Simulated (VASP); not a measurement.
# Driving VASP from ASE on ScB2

Do ASE scripts that read ScB2 from different structure formats give one answer, and do several routes find one equilibrium volume? All runs use r2SCAN. Left out of this account: 1 further run (self-consistent run: a reference on another mesh). The start is a cell from a database of measured crystal structures.

Method: r2SCAN; plane waves and PAW (Sc_sv, B), in VASP 6.6.1.

## 1. The structure

Symmetry: P6/mmm, No. 191, hexagonal system. The conventional cell has a = 3.150 Å, b = 3.150 Å, c = 3.520 Å, α = 90.00°, β = 90.00°, γ = 120.00°. Nearest to Sc lie 12 B at 2.53 Å. B has 3 B at 1.82 Å and 6 Sc at 2.53 Å nearest. Farther neighbours are not listed.

## 2. Self-consistent run (r2SCAN, through ASE)

A single point through ASE, with the structure read from an extended xyz file.

Input file run.py:

```python
import numpy as np
from ase.calculators.vasp import Vasp
from ase.io import read
from ase.dft.bandgap import bandgap

atoms = read('ScB2.xyz')

calc = Vasp(
    xc='r2scan',
    pp='PBE',
    prec='Accurate',
    encut=420,
    ediff=1e-06,
    nelm=100,
    ismear=-1,
    sigma=0.05,
    lreal=False,
    algo='Normal',
    lasph=True,
    nbands=14,
    lorbit=11,
    lwave=False,
    lcharg=False,
    kpar=4,
    isif=2,
    pp_version='64',
    setups={'Sc': '_sv', 'B': ''},
    kpts=(11, 11, 9),
    gamma=True,
    txt='vasp.out',
)
atoms.calc = calc

print("energy (eV):", round(atoms.get_potential_energy(), 6))
print("Fermi level (eV):", round(calc.get_fermi_level(), 4))
print("forces (eV/A):")
print(np.round(atoms.get_forces(), 4))
print("stress (GPa, Voigt, tension positive):", np.round(atoms.get_stress() * 160.21766, 3))
gap, p1, p2 = bandgap(calc, direct=False)
print("gap on the mesh (eV):", round(gap, 4))
```

Input file ScB2.xyz:

```xyz
3
Lattice="3.1500000000 0.0000000000 0.0000000000 -1.5750000000 2.7279800219 0.0000000000 0.0000000000 0.0000000000 3.5200000000" Properties=species:S:1:pos:R:3 pbc="T T T"
Sc     0.0000000000      0.0000000000      0.0000000000
B     -0.0000000002      1.8186533480      1.7600000000
B      1.5750000002      0.9093266739      1.7600000000
```

PAW data sets: Sc_sv and B (PBE family, release 64).

Started as:

```bash
> export ASE_VASP_COMMAND="mpirun -np 4 vasp_std"
> python run.py
```

What it wrote:

```text
energy (eV): -28.743159
Fermi level (eV): 6.1661
forces (eV/A):
[[ 0.  0.  0.]
 [ 0. -0.  0.]
 [-0. -0. -0.]]
stress (GPa, Voigt, tension positive): [ 0.461  0.461 -1.548  0.     0.    -0.   ]
gap on the mesh (eV): 0.0
```

Run time: 30 s. Hardware: 4 MPI ranks of AMD EPYC 7R13 (Zen 3), shared host; peak memory 0.51 GiB.

The logs omit lines about the potential files and the build; timing stands in the text.

The INCAR that ASE wrote:

```
ENCUT = 420.000000
SIGMA = 0.050000
EDIFF = 1.00e-06
ALGO = Normal
METAGGA = R2SCAN
PREC = Accurate
ISIF = 2
ISMEAR = -1
KPAR = 4
LORBIT = 11
NBANDS = 14
NELM = 100
LASPH = .TRUE.
LCHARG = .FALSE.
LWAVE = .FALSE.
LREAL = .FALSE.
```

ASE turned this into the KPOINTS:

```
KPOINTS created by Atomic Simulation Environment
0
Gamma
11 11 9
0 0 0
```

VASP's own log, vasp.out:

```text
[banner, memory and clock lines left out]
running    4 mpi-ranks, on    1 nodes
 distrk:  each k-point on    1 cores,    4 groups
 distr:  one band on    1 cores,    1 groups

 POSCAR found type information on POSCAR ScB
 POSCAR found :  2 types and       3 ions
|                                                                             |
|               ----> ADVICE to this user running VASP <----                  |
|                                                                             |
|     You enforced a specific xc type in the INCAR file but a different       |
|     [... a line on the potential file left out ...]
|     I HOPE YOU KNOW WHAT YOU ARE DOING!                                     |
|                                                                             |

 LDA part: xc-table for (None), standard interpolation
 POSCAR, INCAR and KPOINTS ok, starting setup
 FFT: planning ... GRIDC
 FFT: planning ... GRID_SOFT
 FFT: planning ... GRID
 WAVECAR not read
 entering main loop
       N       E                     dE             d eps       ncg     rms          rms(c)
DAV:   1     0.897352516472E+02    0.89735E+02   -0.68051E+03  2280   0.107E+03
DAV:   2    -0.293696673551E+02   -0.11910E+03   -0.11444E+03  2276   0.349E+02
DAV:   3    -0.351317633540E+02   -0.57621E+01   -0.55036E+01  3602   0.712E+01
DAV:   4    -0.352295091402E+02   -0.97746E-01   -0.97659E-01  2906   0.810E+00
DAV:   5    -0.352311362014E+02   -0.16271E-02   -0.16266E-02  3202   0.893E-01    0.132E+01
DAV:   6    -0.288027307246E+02    0.64284E+01   -0.83809E+00  3694   0.413E+01    0.417E+00
DAV:   7    -0.287391186705E+02    0.63612E-01   -0.10822E+00  3568   0.966E+00    0.197E+00
DAV:   8    -0.287471653762E+02   -0.80467E-02   -0.10405E-01  3624   0.530E+00    0.128E+00
DAV:   9    -0.287484664622E+02   -0.13011E-02   -0.35499E-02  3656   0.224E+00    0.212E-01
DAV:  10    -0.287465481528E+02    0.19183E-02   -0.50675E-03  3664   0.831E-01    0.593E-02
DAV:  11    -0.287466055008E+02   -0.57348E-04   -0.17863E-04  3582   0.126E-01    0.198E-02
DAV:  12    -0.287465863964E+02    0.19104E-04   -0.64068E-05  3560   0.942E-02    0.901E-03
DAV:  13    -0.287465873832E+02   -0.98682E-06   -0.14713E-06  2058   0.122E-02
   1 F= -.28746587E+02 E0= -.28743159E+02  d E =-.685735E-02
```

OUTCAR, selected parts (step 2):

```text
ion  position               nearest neighbor table
   1  0.000  0.000  0.000-   2 2.53   3 2.53   2 2.53   3 2.53   2 2.53   2 2.53   3 2.53   3 2.53
                             3 2.53   3 2.53   2 2.53   2 2.53
   2  0.333  0.667  0.500-   3 1.82   3 1.82   3 1.82   1 2.53   1 2.53   1 2.53   1 2.53   1 2.53
                             1 2.53
   3  0.667  0.333  0.500-   2 1.82   2 1.82   2 1.82   1 2.53   1 2.53   1 2.53   1 2.53   1 2.53
                             1 2.53

  LATTYP: Found a hexagonal cell.
 ALAT       =     3.1500000000
 C/A-ratio  =     1.1174603175

 Subroutine GETGRP returns: Found 24 space group operations
 (whereof 24 operations were pure point group operations)

The static configuration has the point symmetry D_6h.

 Found     80 irreducible k-points:

   k-points           NKPTS =     80   k-points in BZ     NKDIM =     80   number of bands    NBANDS=     14

   dimension x,y,z NGX =    24 NGY =   24 NGZ =   24
   dimension x,y,z NGXF=    48 NGYF=   48 NGZF=   48

   ENCUT  =  420.0 eV  30.87 Ry    5.56 a.u.   5.26  5.26  5.88*2*pi/ulx,y,z

   NELECT =      17.0000    total number of electrons

 k-points in reciprocal lattice and weights: KPOINTS created by Atomic Simulation Env
   0.00000000  0.00000000  0.00000000       0.001
   0.09090909  0.00000000  0.00000000       0.006
   0.18181818 -0.00000000  0.00000000       0.006
   0.27272727 -0.00000000  0.00000000       0.006
   0.36363636  0.00000000  0.00000000       0.006
   0.45454545 -0.00000000  0.00000000       0.006
   0.09090909  0.09090909  0.00000000       0.006
   0.18181818  0.09090909  0.00000000       0.011
   0.27272727  0.09090909  0.00000000       0.011
[...]
0.27272727  0.27272727  0.44444444       0.011
   0.36363636  0.27272727  0.44444444       0.011

 average (electrostatic) potential at core
       1 -47.9137       2 -26.5394       3 -26.5394

 E-fermi :   6.1661

 k-point     1 :       0.0000    0.0000    0.0000
  band No.  band energies     occupation
    ...
      5      -6.3783      2.00000
      6       4.2726      2.00000
      7       5.1237      2.00000
      8       5.1237      2.00000
      9       5.7954      1.99879
     10      10.3751      0.00000
     11      10.3751      0.00000
     12      11.2144      0.00000
     13      11.2144      0.00000
     14      12.8715      0.00000

 k-point     2 :       0.0909    0.0000    0.0000
  band No.  band energies     occupation
    ...
      5      -6.2190      2.00000
      6       4.2261      2.00000
      7       4.5599      2.00000
      8       5.0374      2.00000
      9       5.9080      1.98860
     10      10.3135      0.00000
     11      10.5365      0.00000
     12      10.6497      0.00000
     13      10.8451      0.00000
     14      13.2478      0.00000

 k-point     3 :       0.1818   -0.0000    0.0000
  band No.  band energies     occupation
    ...
      5      -5.7525      2.00000
      6       3.2396      2.00000
      7       4.1254      2.00000
      8       4.7941      2.00000
      9       6.1466      1.19234
     10       9.9236      0.00000
     11      10.1532      0.00000
     12      10.5783      0.00000
     13      10.8524      0.00000
     14      13.5719      0.00000

  Total       -0.0870923     -0.0870923      0.2922706      0.0000000      0.0000000     -0.0000000
  in kB       -4.6131300     -4.6131300     15.4810817      0.0000000      0.0000000     -0.0000000
  external PRESSURE =       2.0849405 kB  Pullay stress =       0.0000000 kB

  energy-cutoff  :      420.00
  volume of cell :       30.25
      direct lattice vectors                 reciprocal lattice vectors
     3.150000000  0.000000000  0.000000000     0.317460317  0.183285800  0.000000000
    -1.575000000  2.727980022  0.000000000     0.000000000  0.366571599  0.000000000
     0.000000000  0.000000000  3.520000000     0.000000000  0.000000000  0.284090909

 POSITION                                       TOTAL-FORCE (eV/Angst)
 -----------------------------------------------------------------------------------
      0.00000      0.00000      0.00000         0.000000      0.000000      0.000000
     -0.00000      1.81865      1.76000         0.000000     -0.000000      0.000000
      1.57500      0.90933      1.76000        -0.000000     -0.000000     -0.000000
 -----------------------------------------------------------------------------------
    total drift:                               -0.000000      0.000000      0.000000

  FREE ENERGIE OF THE ION-ELECTRON SYSTEM (eV)
  ---------------------------------------------------
  free  energy   TOTEN  =       -28.7465873832 eV

  energy  without entropy=      -28.7397300348  energy(sigma->0) =      -28.74315871

 total charge
# of ion       s       p       d       tot
------------------------------------------
    1        2.194   6.235   1.190   9.619
    2        0.688   1.230   0.000   1.919
    3        0.688   1.230   0.000   1.919
--------------------------------------------------
tot          3.571   8.696   1.190  13.457

[... 3 further parts left out ...]
```

This run has no spin polarisation. Its electron count is odd, so without a moment it is a metal by construction. The PAW data sets were made with PBE, which is usual practice but a small mismatch for other functionals.

Numbers from this step:

| Property | Result |
| --- | --- |
| SCF cycles | 13 |
| electrons | 17 |
| bands | 14 |
| irreducible k-points | 80 |
| symmetry operations | 24 |
| free energy (TOTEN) | -28.75 eV |
| energy at zero smearing | -28.74 eV |
| Fermi energy | 6.166 eV |
| pressure | 0.2085 GPa |
| metallic | yes |

The pressure is 0.21 GPa and the largest force 0.000 eV/Å.

## 3. Total energy, forces and stress (r2SCAN, through ASE)

The single point through ASE, with the structure read from a CIF with its space group. The mesh changes to 7×7×6, so this is no clean test of the format.

Edit run.py of step 2 so:

```diff
@@ -5,3 +5,3 @@
 
-atoms = read('ScB2.xyz')
+atoms = read('ScB2.cif')
 
@@ -27,3 +27,3 @@
     setups={'Sc': '_sv', 'B': ''},
-    kpts=(11, 11, 9),
+    kpts=(7, 7, 6),
     gamma=True,
```

Input file ScB2.cif:

```cif
data_ScB2
_cell_length_a 3.15000000
_cell_length_b 3.15000000
_cell_length_c 3.52000000
_cell_angle_alpha 90.00000000
_cell_angle_beta 90.00000000
_cell_angle_gamma 120.00000000
_space_group_name_H-M_alt 'P6/mmm'
_space_group_name_Hall '-P 6 2'
_space_group_IT_number 191
loop_
_space_group_symop_operation_xyz
'x,y,z'
'-x,-y,-z'
'x-y,x,z'
'-x+y,-x,-z'
'-y,x-y,z'
'y,-x+y,-z'
'-x,-y,z'
'x,y,-z'
'-x+y,-x,z'
'x-y,x,-z'
'y,-x+y,z'
'-y,x-y,-z'
'-y,-x,-z'
'y,x,z'
'-x,-x+y,-z'
'x,x-y,z'
'-x+y,y,-z'
'x-y,-y,z'
'y,x,-z'
'-y,-x,z'
'x,x-y,-z'
'-x,-x+y,z'
'x-y,-y,-z'
'-x+y,y,z'
loop_
_atom_site_label
_atom_site_type_symbol
_atom_site_symmetry_multiplicity
_atom_site_Wyckoff_symbol
_atom_site_fract_x
_atom_site_fract_y
_atom_site_fract_z
_atom_site_occupancy
Sc1 Sc 1 a 0.0000000000 0.0000000000 0.0000000000 1
B1 B 2 d 0.3333333333 0.6666666667 0.5000000000 1
```

What it wrote:

```text
energy (eV): -28.751492
Fermi level (eV): 6.1619
forces (eV/A):
[[-0.  0.  0.]
 [-0.  0.  0.]
 [ 0.  0. -0.]]
stress (GPa, Voigt, tension positive): [ 0.675  0.675 -1.885  0.     0.    -0.   ]
gap on the mesh (eV): 0.0
```

Wall time 15 s (4 MPI ranks); peak memory 0.45 GiB; 54 s of CPU time.

The INCAR that ASE wrote:

```
ENCUT = 420.000000
SIGMA = 0.050000
EDIFF = 1.00e-06
ALGO = Normal
METAGGA = R2SCAN
PREC = Accurate
ISIF = 2
ISMEAR = -1
KPAR = 4
LORBIT = 11
NBANDS = 14
NELM = 100
LASPH = .TRUE.
LCHARG = .FALSE.
LWAVE = .FALSE.
LREAL = .FALSE.
```

ASE turned this into the KPOINTS:

```
KPOINTS created by Atomic Simulation Environment
0
Gamma
7 7 6
0 0 0
```

vasp.out:

```text
[banner, memory and clock lines left out]
running    4 mpi-ranks, on    1 nodes
 distrk:  each k-point on    1 cores,    4 groups
 distr:  one band on    1 cores,    1 groups

 POSCAR found type information on POSCAR ScB
 POSCAR found :  2 types and       3 ions
 [... a notice as in an earlier step ...]

 LDA part: xc-table for (None), standard interpolation
 POSCAR, INCAR and KPOINTS ok, starting setup
 FFT: planning ... GRIDC
 FFT: planning ... GRID_SOFT
 FFT: planning ... GRID
 WAVECAR not read
 entering main loop
       N       E                     dE             d eps       ncg     rms          rms(c)
DAV:   1     0.879589242261E+02    0.87959E+02   -0.67470E+03   912   0.105E+03
DAV:   2    -0.295915385434E+02   -0.11755E+03   -0.11357E+03   920   0.344E+02
DAV:   3    -0.351381589277E+02   -0.55466E+01   -0.52614E+01  1464   0.711E+01
DAV:   4    -0.352372721568E+02   -0.99113E-01   -0.99022E-01  1172   0.781E+00
DAV:   5    -0.352381391098E+02   -0.86695E-03   -0.86633E-03  1286   0.622E-01    0.132E+01
DAV:   6    -0.288084667495E+02    0.64297E+01   -0.84309E+00  1452   0.413E+01    0.415E+00
DAV:   7    -0.287459756929E+02    0.62491E-01   -0.10480E+00  1400   0.948E+00    0.198E+00
DAV:   8    -0.287542757083E+02   -0.83000E-02   -0.10299E-01  1402   0.516E+00    0.128E+00
DAV:   9    -0.287558183530E+02   -0.15426E-02   -0.32101E-02  1430   0.210E+00    0.197E-01
DAV:  10    -0.287541744176E+02    0.16439E-02   -0.45099E-03  1448   0.772E-01    0.588E-02
DAV:  11    -0.287542277989E+02   -0.53381E-04   -0.14193E-04  1266   0.111E-01    0.176E-02
DAV:  12    -0.287542140715E+02    0.13727E-04   -0.43349E-05  1436   0.774E-02    0.870E-03
DAV:  13    -0.287542149563E+02   -0.88480E-06   -0.11807E-06   702   0.955E-03
   1 F= -.28754215E+02 E0= -.28751492E+02  d E =-.544651E-02
```

Parts of OUTCAR (step 3):

```text
The static configuration has the point symmetry D_6h.

 Found     32 irreducible k-points:

   k-points           NKPTS =     32   k-points in BZ     NKDIM =     32   number of bands    NBANDS=     14

   NELECT =      17.0000    total number of electrons

 E-fermi :   6.1619

 k-point     1 :       0.0000    0.0000    0.0000
  band No.  band energies     occupation
    ...
      5      -6.3842      2.00000
      6       4.2703      2.00000
      7       5.1175      2.00000
      8       5.1175      2.00000
      9       5.7889      1.99885
     10      10.3854      0.00000
     11      10.3854      0.00000
     12      11.2105      0.00000
     13      11.2105      0.00000
     14      12.8677      0.00000

 k-point     2 :       0.1429    0.0000    0.0000
  band No.  band energies     occupation
    ...
      5      -5.9944      2.00000
      6       3.8530      2.00000
      7       4.1691      2.00000
      8       4.9079      2.00000
      9       6.0404      1.83826
     10      10.1849      0.00000
     11      10.2409      0.00000
     12      10.6406      0.00000
     13      10.7330      0.00000
     14      13.4575      0.00000

  Total       -0.1274157     -0.1274157      0.3559633     -0.0000000     -0.0000000     -0.0000000
  in kB       -6.7489947     -6.7489947     18.8547782     -0.0000000     -0.0000000     -0.0000000
  external PRESSURE =       1.7855963 kB  Pullay stress =       0.0000000 kB

 POSITION                                       TOTAL-FORCE (eV/Angst)
 -----------------------------------------------------------------------------------
      0.00000      0.00000      0.00000        -0.000000      0.000000      0.000000
     -0.00000      1.81865      1.76000        -0.000000      0.000000      0.000000
      1.57500      0.90933      1.76000         0.000000      0.000000     -0.000000
 -----------------------------------------------------------------------------------
    total drift:                               -0.000000      0.000000      0.000000

  FREE ENERGIE OF THE ION-ELECTRON SYSTEM (eV)
  ---------------------------------------------------
  free  energy   TOTEN  =       -28.7542149563 eV

  energy  without entropy=      -28.7487684474  energy(sigma->0) =      -28.75149170

 total charge
# of ion       s       p       d       tot
------------------------------------------
    1        2.195   6.236   1.189   9.620
    2        0.688   1.229   0.000   1.918
    3        0.688   1.229   0.000   1.918
--------------------------------------------------
tot          3.572   8.694   1.189  13.455

[... 5 parts as in an earlier step ...]

[... 7 further parts left out ...]
```

The k-mesh is coarse for a metal.

This step gave:

| Quantity | Value |
| --- | --- |
| irreducible k-points | 32 |
| energy at zero smearing | -28.75 eV |
| Fermi energy | 6.162 eV |
| pressure | 0.1786 GPa |

The energy lies -2.78 meV an atom from the first script, on another mesh.

[end of part 1 of 3]

[Lines on the potential files, build, host, timing and source positions are cut from VASP's logs without a mark.]

[Logs are printed without paths, hosts, clocks, repeated set-up lines and the standing remarks that a program may print on its own settings, such as how far it seeks lower states.]

[Hosts, paths, dates, database ids (printed as entryN), source tags and the programs' standing remarks are cut or masked in the printed files.]

[A measured line is paired with the nearest computed mode of its activity, which favours agreement.]

[In band tables of VASP the shares of atoms and orbitals are scaled to a sum of 1 inside the atoms' spheres.]
